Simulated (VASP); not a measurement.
## A slab model of Cu(100)-(3x1)-Si surface alloy

How does Cu(100)-(3x1)-Si surface alloy behave as a surface?

Main program and level: VASP 6.6.1; PBE with D3(BJ), spin-polarised, with small moments to start from; plane waves and PAW (Cu, Si).

## Step 1: Set-up

The cell holds 12 atoms: 11 Cu and 1 Si. Cell: a = 7.658 Å, b = 2.553 Å, c = 22.715 Å, α = 90.0°, β = 90.0°, γ = 90.0°. Vacuum lies along c.

## Step 2: Surface relaxation

All atoms relax at the fixed cell.

INCAR

```
SYSTEM = Cu11Si
PREC = Normal
ENCUT = 300
EDIFF = 1E-05
NELM = 120
ISMEAR = -1
SIGMA = 0.1
LREAL = .FALSE.
ALGO = Fast
GGA = PE
IVDW = 12
NBANDS = 83
ISPIN = 2
MAGMOM = 0.6 0.6 0.6 0.6 0.6 0.6 0.6 0.6 0.6 0.6 0.6 0.6
LMAXMIX = 4
LORBIT = 11
LWAVE = .FALSE.
LCHARG = .FALSE.
KPAR = 4
IBRION = 2
NSW = 40
ISIF = 2
EDIFFG = -0.03
POTIM = 0.4
MAXMIX = 40
IDIPOL = 3
LDIPOL = .TRUE.
DIPOL = 0.5 0.5 0.494
```

POSCAR

```
Cu11Si
1.0
    7.6579664403      0.0000000000      0.0000000000
    0.0000000000      2.5526554801      0.0000000000
    0.0000000000      0.0000000000     22.7150000000
Cu Si
11 1
Direct
    0.1666666700      0.5000000000      0.3742020691
    0.5000000000      0.5000000000      0.3742020691
    0.8333333300      0.5000000000      0.3742020691
    0.0000000000      0.0000000000      0.4536649791
    0.3333333300      0.0000000000      0.4536649791
    0.6666666700      0.0000000000      0.4536649791
    0.1666666700      0.5000000000      0.5331278891
    0.5000000000      0.5000000000      0.5331278891
    0.8333333300      0.5000000000      0.5331278891
    0.0000000000      0.0000000000      0.6125907990
    0.3333333300      0.0000000000      0.6125907990
    0.6666666700      0.0000000000      0.6257979309
```

KPOINTS

```
Automatic mesh
0
Gamma
4 11 1
0 0 0
```

PAW data sets: Cu and Si (PBE family, release 64).

The run is started by

```bash
> mpirun -np 4 vasp_std
```

The log of the run:

```text
[banner, memory and clock lines left out]
running    4 mpi-ranks, on    1 nodes
 distrk:  each k-point on    1 cores,    4 groups
 distr:  one band on    1 cores,    1 groups

 POSCAR found type information on POSCAR CuSi
 POSCAR found :  2 types and      12 ions
 LDA part: xc-table for (Slater+PW92), standard interpolation
 POSCAR, INCAR and KPOINTS ok, starting setup
 FFT: planning ... GRIDC
 FFT: planning ... GRID_SOFT
 FFT: planning ... GRID
 WAVECAR not read
 entering main loop
       N       E                     dE             d eps       ncg     rms          rms(c)
DAV:   1     0.955216681537E+03    0.95522E+03   -0.37974E+04  6008   0.116E+03
DAV:   2     0.389403111248E+02   -0.91628E+03   -0.87567E+03  5995   0.323E+02
DAV:   3    -0.481119870353E+02   -0.87052E+02   -0.80892E+02  6470   0.144E+02
DAV:   4    -0.517205870568E+02   -0.36086E+01   -0.35601E+01  7000   0.365E+01
DAV:   5    -0.518450324164E+02   -0.12445E+00   -0.12429E+00  8320   0.511E+00    0.276E+01
RMM:   6    -0.481798844665E+02    0.36651E+01   -0.11279E+02  6007   0.874E+01    0.171E+01
RMM:   7    -0.413394336794E+02    0.68405E+01   -0.26654E+01  5988   0.461E+01    0.642E+00
RMM:   8    -0.399897179556E+02    0.13497E+01   -0.20775E+00  6041   0.934E+00    0.582E+00
RMM:   9    -0.385535891126E+02    0.14361E+01   -0.13194E+00  6030   0.769E+00    0.335E+00
RMM:  10    -0.381919389840E+02    0.36165E+00   -0.66768E-01  6051   0.425E+00    0.295E+00
RMM:  11    -0.381326655065E+02    0.59273E-01   -0.38274E-01  6040   0.423E+00    0.236E+00
RMM:  12    -0.384686764866E+02   -0.33601E+00   -0.24796E-01  6062   0.298E+00    0.161E+00
RMM:  13    -0.398491816154E+02   -0.13805E+01   -0.56389E-01  6245   0.311E+00    0.123E+00
RMM:  14    -0.414334396485E+02   -0.15843E+01   -0.89773E-01  6614   0.263E+00    0.742E-01
RMM:  15    -0.420496814935E+02   -0.61624E+00   -0.25787E-01  6189   0.163E+00    0.560E-01
RMM:  16    -0.425785314276E+02   -0.52885E+00   -0.23234E-01  6289   0.138E+00    0.357E-01
RMM:  17    -0.427931463307E+02   -0.21461E+00   -0.10705E-01  6154   0.101E+00    0.294E-01
RMM:  18    -0.428944343068E+02   -0.10129E+00   -0.26278E-02  6035   0.781E-01    0.210E-01
RMM:  19    -0.429218686318E+02   -0.27434E-01   -0.12361E-02  6027   0.434E-01    0.142E-01
RMM:  20    -0.429535273119E+02   -0.31659E-01   -0.69187E-03  6061   0.338E-01    0.122E-01
RMM:  21    -0.429931059277E+02   -0.39579E-01   -0.30480E-03  6036   0.263E-01    0.630E-02
RMM:  22    -0.430081810512E+02   -0.15075E-01   -0.19081E-03  6067   0.148E-01    0.509E-02
RMM:  23    -0.430135358792E+02   -0.53548E-02   -0.55990E-04  6006   0.136E-01    0.372E-02
RMM:  24    -0.430182489090E+02   -0.47130E-02   -0.31641E-04  6002   0.799E-02    0.328E-02
RMM:  25    -0.430224467388E+02   -0.41978E-02   -0.28768E-04  5913   0.658E-02    0.164E-02
RMM:  26    -0.430243447435E+02   -0.18980E-02   -0.13244E-04  5380   0.377E-02    0.943E-03
RMM:  27    -0.430252157664E+02   -0.87102E-03   -0.47115E-05  4443   0.336E-02    0.979E-03
RMM:  28    -0.430256865930E+02   -0.47083E-03   -0.23400E-05  4033   0.244E-02    0.584E-03
RMM:  29    -0.430259959981E+02   -0.30941E-03   -0.10963E-05  3783   0.174E-02    0.349E-03
RMM:  30    -0.430262160885E+02   -0.22009E-03   -0.57662E-06  3679   0.149E-02    0.252E-03
RMM:  31    -0.430263137278E+02   -0.97639E-04   -0.30326E-06  3619   0.108E-02    0.183E-03
RMM:  32    -0.430263617755E+02   -0.48048E-04   -0.19563E-06  3593   0.936E-03    0.145E-03
RMM:  33    -0.430263796014E+02   -0.17826E-04   -0.12865E-06  3539   0.770E-03    0.108E-03
RMM:  34    -0.430263867891E+02   -0.71878E-05   -0.76478E-07  3450   0.599E-03
   1 F= -.47812164E+02 E0= -.47736240E+02  d E =-.478122E+02  mag=    -0.0000
 curvature:   0.00 expect dE= 0.000E+00 dE for cont linesearch  0.000E+00
 trial: gam= 0.00000 g(F)=  0.582E-01 g(S)=  0.000E+00 ort = 0.000E+00 (trialstep = 0.100E+01)
 search vector abs. value=  0.582E-01
 bond charge predicted
       N       E                     dE             d eps       ncg     rms          rms(c)
DAV:   1    -0.430582703096E+02   -0.31891E-01   -0.70573E+00  6448   0.934E+00    0.274E-01
RMM:   2    -0.430626864447E+02   -0.44161E-02   -0.10165E-01  6046   0.225E+00    0.150E-01
RMM:   3    -0.430715809422E+02   -0.88945E-02   -0.51178E-02  8034   0.104E+00    0.128E-01
RMM:   4    -0.430718925403E+02   -0.31160E-03   -0.31040E-03  6490   0.210E-01    0.152E-01
RMM:   5    -0.430717225372E+02    0.17000E-03   -0.41046E-04  6274   0.112E-01    0.154E-01
RMM:   6    -0.430719103982E+02   -0.18786E-03   -0.61071E-04  6063   0.112E-01    0.161E-01
RMM:   7    -0.430718886286E+02    0.21770E-04   -0.28623E-04  6457   0.718E-02    0.154E-01
RMM:   8    -0.430718488947E+02    0.39734E-04   -0.69130E-05  5472   0.379E-02    0.143E-01
RMM:   9    -0.430717808077E+02    0.68087E-04   -0.20128E-05  3855   0.258E-02    0.127E-01
RMM:  10    -0.430717521839E+02    0.28624E-04   -0.12649E-05  3772   0.233E-02    0.115E-01
RMM:  11    -0.430717250263E+02    0.27158E-04   -0.91322E-06  3719   0.133E-02    0.103E-01
RMM:  12    -0.430716865351E+02    0.38491E-04   -0.12131E-05  3804   0.147E-02    0.850E-02
RMM:  13    -0.430716529829E+02    0.33552E-04   -0.15955E-05  3877   0.181E-02    0.646E-02
RMM:  14    -0.430716448904E+02    0.80926E-05   -0.72432E-06  3617   0.153E-02
   2 F= -.47863780E+02 E0= -.47787760E+02  d E =-.516161E-01  mag=     0.0002
[... from here on, the cycles between the ionic steps are left out ...]
   3 F= -.47931195E+02 E0= -.47854401E+02  d E =-.119031E+00  mag=     0.0003
   4 F= -.47958407E+02 E0= -.47881197E+02  d E =-.272124E-01  mag=     0.0014
   5 F= -.47984006E+02 E0= -.47906769E+02  d E =-.528112E-01  mag=     0.0022
   6 F= -.48001711E+02 E0= -.47924475E+02  d E =-.177052E-01  mag=    -0.0002
   7 F= -.48003162E+02 E0= -.47925946E+02  d E =-.191564E-01  mag=     0.0003
   8 F= -.48003161E+02 E0= -.47925946E+02  d E =-.191556E-01  mag=    -0.0001
   9 F= -.48003171E+02 E0= -.47925958E+02  d E =-.191651E-01  mag=    -0.0002
  10 F= -.48005855E+02 E0= -.47928651E+02  d E =-.268468E-02  mag=    -0.0013
  11 F= -.48006000E+02 E0= -.47928798E+02  d E =-.282911E-02  mag=    -0.0004
 curvature:  -1.92 expect dE=-0.521E-03 dE for cont linesearch -0.228E-05
 trial: gam= 0.16710 g(F)=  0.272E-03 g(S)=  0.000E+00 ort =-0.532E-04 (trialstep = 0.253E+01)
 search vector abs. value=  0.320E-03
 bond charge predicted
       N       E                     dE             d eps       ncg     rms          rms(c)
DAV:   1    -0.431321047073E+02    0.12515E-02   -0.24521E-01  6323   0.173E+00    0.397E-02
RMM:   2    -0.431322756392E+02   -0.17093E-03   -0.29138E-03  6048   0.406E-01    0.401E-02
RMM:   3    -0.431324137925E+02   -0.13815E-03   -0.12566E-03  6766   0.172E-01    0.585E-02
RMM:   4    -0.431324986597E+02   -0.84867E-04   -0.18708E-04  6314   0.860E-02    0.365E-02
RMM:   5    -0.431325052212E+02   -0.65615E-05   -0.66238E-05  4872   0.372E-02
  12 F= -.48006525E+02 E0= -.47929405E+02  d E =-.524872E-03  mag=     0.0030
 trial-energy change:   -0.000525  1 .order   -0.000451   -0.000665   -0.000238
 step:   3.1470(harm=  3.9416)  dis= 0.00343  next Energy=   -48.006555 (dE=-0.555E-03)
 reached required accuracy - stopping structural energy minimisation
```

The job ended after 18 min (4 MPI ranks of AMD EPYC 7R43, shared host; peak memory 2 GiB).

Lines that name or quote the potential files are left out of all logs, and their timing lines are given in words.

OUTCAR, selected parts (step 2):

```text
ion  position               nearest neighbor table
   1  0.167  0.500  0.374-   2 2.55   5 2.55   5 2.55   4 2.55   4 2.55   3 2.55
   2  0.500  0.500  0.374-   1 2.55   3 2.55   5 2.55   6 2.55   5 2.55   6 2.55
   3  0.833  0.500  0.374-   2 2.55   6 2.55   6 2.55   4 2.55   4 2.55   1 2.55
   4  0.000  0.000  0.454-   5 2.55   6 2.55   1 2.55   3 2.55   1 2.55   3 2.55   7 2.55   9 2.55
                             7 2.55   9 2.55
   5  0.333  0.000  0.454-   4 2.55   1 2.55   1 2.55   7 2.55   7 2.55   2 2.55   2 2.55   8 2.55
                             8 2.55   6 2.55
   6  0.667  0.000  0.454-   4 2.55   3 2.55   3 2.55   9 2.55   9 2.55   2 2.55   2 2.55   8 2.55
                             8 2.55   5 2.55
   7  0.167  0.500  0.533-  11 2.55  11 2.55   8 2.55   5 2.55   5 2.55  10 2.55  10 2.55   4 2.55
                             4 2.55   9 2.55
   8  0.500  0.500  0.533-   7 2.55   9 2.55  11 2.55  11 2.55   5 2.55   5 2.55   6 2.55   6 2.55
                            12 2.77  12 2.77
   9  0.833  0.500  0.533-   8 2.55   6 2.55   6 2.55  10 2.55  10 2.55   4 2.55   4 2.55   7 2.55
                            12 2.77  12 2.77
  10  0.000  0.000  0.613-  11 2.55   9 2.55   7 2.55   7 2.55   9 2.55  12 2.57
  11  0.333  0.000  0.613-   7 2.55   7 2.55  10 2.55   8 2.55   8 2.55  12 2.57
  12  0.667  0.000  0.626-  10 2.57  11 2.57   9 2.77   9 2.77   8 2.77   8 2.77

  LATTYP: Found a simple orthorhombic cell.
 ALAT       =     2.5526554801
 B/A-ratio  =     3.0000000000
 C/A-ratio  =     8.8985764734

 Subroutine GETGRP returns: Found  4 space group operations
 (whereof  2 operations were pure point group operations)

The static configuration has the point symmetry C_1h.
 The point group associated with its full space group is C_2v.

 Found     18 irreducible k-points:

   k-points           NKPTS =     18   k-points in BZ     NKDIM =     18   number of bands    NBANDS=     83

   dimension x,y,z NGX =    32 NGY =   12 NGZ =   96
   dimension x,y,z NGXF=    64 NGYF=   24 NGZF=  192

   ENCUT  =  300.0 eV  22.05 Ry    4.70 a.u.  10.82  3.61 32.08*2*pi/ulx,y,z

   NELECT =     125.0000    total number of electrons

 k-points in reciprocal lattice and weights: Automatic mesh
   0.00000000  0.00000000  0.00000000       0.023
   0.25000000  0.00000000  0.00000000       0.045
   0.50000000  0.00000000  0.00000000       0.023
   0.00000000  0.09090909  0.00000000       0.045
   0.25000000  0.09090909  0.00000000       0.091
   0.50000000  0.09090909  0.00000000       0.045
   0.00000000  0.18181818  0.00000000       0.045
   0.25000000  0.18181818  0.00000000       0.091
   0.50000000  0.18181818  0.00000000       0.045
[...]
0.25000000  0.45454545  0.00000000       0.091
   0.50000000  0.45454545  0.00000000       0.045

 Edisp (eV)   -4.87264

 dipolmoment           0.000000      0.000000      0.013032 electrons x Angstroem

 average (electrostatic) potential at core
       1 -71.4106       2 -71.3844       3 -71.3841       4 -71.8419       5 -71.8418
       6 -71.8248       7 -71.8182       8 -72.1019       9 -72.1018      10 -71.5669
      11 -71.5667      12 -90.0884

 E-fermi :  -0.4910

 spin component 1
 k-point     1 :       0.0000    0.0000    0.0000
  band No.  band energies     occupation
    ...
     61      -2.0242      1.00000
     62      -2.0190      1.00000
     63      -1.9761      1.00000
     64      -1.2945      0.99968
     65      -1.0886      0.99747
     66       0.0805      0.00329
     67       1.1724      0.00000
     68       1.2816      0.00000
     69       2.0523      0.00000
     70       2.4156      0.00000
    ...

 k-point     2 :       0.2500    0.0000    0.0000
  band No.  band energies     occupation
    ...
     61      -1.9843      1.00000
     62      -1.9650      1.00000
     63      -1.7772      1.00000
     64      -1.4510      0.99993
     65      -0.7869      0.95066
     66       0.0819      0.00324
     67       0.3305      0.00027
     68       0.7495      0.00000
     69       1.4972      0.00000
     70       2.4628      0.00000
    ...

 k-point     3 :       0.5000    0.0000    0.0000
  band No.  band energies     occupation
    ...
     62      -1.7350      1.00000
     63      -1.6754      0.99999
     64      -1.1524      0.99866
     65      -0.8589      0.97537
     66      -0.5472      0.63691
     67      -0.2552      0.08641
     68       1.1080      0.00000
     69       1.2732      0.00000
     70       1.6885      0.00000
     71       2.8070      0.00000
    ...

 k-point     4 :       0.0000    0.0909    0.0000
  band No.  band energies     occupation
    ...
     61      -2.0150      1.00000
     62      -1.9939      1.00000
     63      -1.7392      1.00000
     64      -1.0000      0.99388
     65      -0.7803      0.94752
     66       0.4197      0.00011
     67       1.4464      0.00000
     68       1.5365      0.00000
     69       2.2486      0.00000
     70       2.5637      0.00000
    ...

 k-point     5 :       0.2500    0.0909    0.0000
  band No.  band energies     occupation
    ...
     60      -2.0522      1.00000
     61      -2.0074      1.00000
     62      -1.7102      0.99999
     63      -1.6059      0.99999
     64      -1.1781      0.99896
     65      -0.4195      0.32844
     66       0.3386      0.00025
     67       0.5173      0.00004
     68       1.0576      0.00000
     69       1.7087      0.00000
    ...

 k-point     6 :       0.5000    0.0909    0.0000
  band No.  band energies     occupation
    ...
     61      -1.8931      1.00000
     62      -1.4526      0.99993
     63      -1.4159      0.99990
     64      -0.9446      0.98940
     65      -0.6475      0.82700
     66      -0.2534      0.08502
     67       0.0134      0.00640
     68       1.3533      0.00000
     69       1.4947      0.00000
     70       1.9800      0.00000
    ...

 Edisp (eV)   -4.87402

  Total      -8.54343    -6.24586    -2.01309     0.00000     0.00000     0.00000
  in kB     -30.82650   -22.53638    -7.26368     0.00000     0.00000     0.00000
  external pressure =      -20.21 kB  Pullay stress =        0.00 kB

  energy-cutoff  :      300.00
  volume of cell :      444.04
      direct lattice vectors                 reciprocal lattice vectors
     7.657966440  0.000000000  0.000000000     0.130582970  0.000000000  0.000000000
     0.000000000  2.552655480  0.000000000     0.000000000  0.391748909  0.000000000
     0.000000000  0.000000000 22.715000000     0.000000000  0.000000000  0.044023773

 POSITION                                       TOTAL-FORCE (eV/Angst)
 -----------------------------------------------------------------------------------
      1.27633      1.27633      8.58675         0.000000      0.000000     -0.024946
      3.82438      1.27633      8.57204        -0.000091      0.000000      0.008676
      6.38624      1.27633      8.57204         0.000091      0.000000      0.008676
      7.65503      0.00000     10.33179        -0.002074      0.000000      0.007302
      2.55560      0.00000     10.33179         0.002074      0.000000      0.007302
      5.10531      0.00000     10.31239         0.000000      0.000000      0.003580
      1.27633      1.27633     12.14146         0.000000      0.000000      0.014688
      3.84037      1.27633     12.12026        -0.006871      0.000000     -0.004477
      6.37025      1.27633     12.12026         0.006871      0.000000     -0.004477
      7.63903      0.00000     13.89787        -0.007622      0.000000      0.000612
      2.57159      0.00000     13.89787         0.007622      0.000000      0.000612
      5.10531      0.00000     13.90549         0.000000      0.000000     -0.017549
 -----------------------------------------------------------------------------------
    total drift:                               -0.000546     -0.000000      0.004866

  FREE ENERGIE OF THE ION-ELECTRON SYSTEM (eV)
  ---------------------------------------------------
  free  energy   TOTEN  =       -48.0065247371 eV

  energy  without entropy=      -47.8522857195  energy(sigma->0) =      -47.92940523

 reached required accuracy - stopping structural energy minimisation

 vacuum level on the upper side and lower side of the slab         4.022         3.843

 total charge
# of ion       s       p       d       tot
------------------------------------------
    1        0.448   0.270   9.213   9.931
    2        0.448   0.271   9.209   9.928
    3        0.448   0.271   9.209   9.928
    4        0.450   0.394   9.177  10.021
    5        0.450   0.394   9.177  10.021
    6        0.450   0.394   9.183  10.026
    7        0.442   0.392   9.175  10.009
    8        0.451   0.425   9.172  10.049
    9        0.451   0.425   9.172  10.049
   10        0.439   0.285   9.206   9.930
   11        0.439   0.285   9.206   9.930
   12        0.817   0.765   0.000   1.582
--------------------------------------------------
tot          5.734   4.570 101.100 111.404

 magnetization (x)
# of ion       s       p       d       tot
------------------------------------------
    1        0.000   0.000  -0.000   0.000
    2        0.000   0.000  -0.000   0.000
    3        0.000   0.000  -0.000   0.000
    4        0.000   0.000  -0.000   0.000
    5        0.000   0.000  -0.000   0.000
    6        0.000   0.000   0.000   0.000
    7        0.000   0.000  -0.000   0.000
    8        0.000   0.000  -0.000   0.000
    9        0.000   0.000  -0.000   0.000
   10        0.000   0.000  -0.000   0.000
   11        0.000   0.000  -0.000   0.000
   12       -0.000   0.000   0.000   0.000
--------------------------------------------------
tot          0.000   0.000  -0.000   0.000

[... 6 further parts left out ...]
```

Dispersion corrections of this kind ignore metallic screening and tend to overbind metals. The run keeps the 4 symmetry operations of its start, so it cannot find a distortion of lower symmetry.

Relaxation path:

```
step  energy less that of the first step (eV)  largest force (eV/Å)
   1                                   0.0000                0.8443
   2                                  -0.0516                0.7673
   3                                  -0.1190                0.4079
   4                                  -0.1462                0.2728
   5                                  -0.1718                0.3571
   6                                  -0.1895                0.0998
   7                                  -0.1910                0.1181
   8                                  -0.1910                0.1074
   9                                  -0.1910                0.1161
  10                                  -0.1937                0.0480
  11                                  -0.1938                0.0439
  12                                  -0.1944                0.0249
```

The atoms that moved most (Å):

```csv
atom,dx,dy,dz,length
Si12,0.000,0.000,-0.310,0.310
Cu1,0.000,0.000,0.087,0.087
Cu3,0.005,0.000,0.072,0.072
Cu2,-0.005,0.000,0.072,0.072
Cu7,0.000,0.000,0.031,0.031
Cu5,0.003,0.000,0.027,0.027
Cu4,-0.003,0.000,0.027,0.027
Cu10,-0.019,0.000,-0.017,0.026
```

The relaxed structure:

```
Cu Si
1.0
     7.65797    0.00000    0.00000
     0.00000    2.55266    0.00000
     0.00000    0.00000   22.71500
Cu Si
11 1
Direct
  0.16667 0.50000 0.37802
  0.49940 0.50000 0.37737
  0.83393 0.50000 0.37737
  0.99962 0.00000 0.45484
  0.33372 0.00000 0.45484
  0.66667 0.00000 0.45399
  0.16667 0.50000 0.53451
  0.50149 0.50000 0.53358
  0.83185 0.50000 0.53358
  0.99753 0.00000 0.61184
  0.33581 0.00000 0.61184
  0.66667 0.00000 0.61217
```

This step gave:

| Item | Value |
| --- | --- |
| electronic cycles | 130 |
| electrons | 125 |
| free energy (TOTEN) | -48.01 eV |
| energy at zero smearing | -47.93 eV |
| Fermi energy | -0.491 eV |
| moment of the cell, from the last line of the log | 0 μB |
| labelled metallic, from the levels on this mesh | yes |
| dipole moment | 0, 0, 0.01303 e·Å |

The spin moment in the PAW sphere vanishes on all atoms.

The run ended after 12 ionic steps, 0.194 eV below its first step, once the forces on the free atoms met EDIFFG = -0.03.

Only the dipole across the slab is computed (IDIPOL = 3); zeros along the plane are no results.

(Part 1 of 3 ends here.)

[Lines on the potential files, build, host, timing and source positions are cut from VASP's logs without a mark.]

[Logs are printed without paths, hosts, clocks, repeated set-up lines and the standing remarks that a program may print on its own settings, such as how far it seeks lower states.]

[Hosts, paths, dates, database ids (printed as entryN), source tags and the programs' standing remarks are cut or masked in the printed files.]

[In band tables of VASP the shares of atoms and orbitals are scaled to a sum of 1 inside the atoms' spheres.]

[Runs that stopped without an error message from VASP are left out.]

[VASP counts the dipole in electrons times Å, so a positive number points the physical dipole along −c.]
